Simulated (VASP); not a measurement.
Method: PBEsol GGA, VASP's PBE PAW potentials (set 64) (plane waves; VASP).

VASP ran on this input.

**POSCAR**
```
Be2B
1
    0.0000000000     2.3350000000     2.3350000000
    2.3350000000     0.0000000000     2.3350000000
    2.3350000000     2.3350000000     0.0000000000
Be B
2 1
Direct
  0.2500000000   0.2500000000   0.2500000000
  0.7500000000   0.7500000000   0.7500000000
  0.0000000000   0.0000000000   0.0000000000
```

**INCAR**
```
SYSTEM=Be2B
PREC=Accurate; ENCUT=400; LREAL=.False.
LASPH=.True.
EDIFF=1E-6; NELM=100; ALGO=Normal
ISMEAR=-1; SIGMA=0.1
GGA=PS
ISIF=2
LWAVE=.False.; LCHARG=.False.
```

File KPOINTS:
```
Automatic
0
gamma
  6 6 6
0 0 0
```

POTCAR, in this order: Be B (PBE.64 set). Program: vasp_std.

**Question.** What will the output report for the number of irreducible k-points (NKPTS), largest plane-wave count, number of space-group operations, FFT grid (NGX, NGY, NGZ)?

**Answer.** 
```yaml
number of irreducible k-points (NKPTS): 16
largest_plane_wave_count: 475
number_of_space_group_operations: 48
FFT grid (NGX, NGY, NGZ): 24 × 24 × 24
```

The structure comes from a measured Be2B entry of the Crystallography Open Database, whose conditions weren't checked. The cell was not relaxed at this level. The k-mesh is coarse (spacing up to 0.39 per Å, 2π included), so the numbers may not be converged in it. The run is one of a series of settings (KPOINTS 6×6×6 Γ-centred mesh against the base run), some of them coarse on purpose. The electron count is odd and the run is not spin-polarised, which forces a metal.
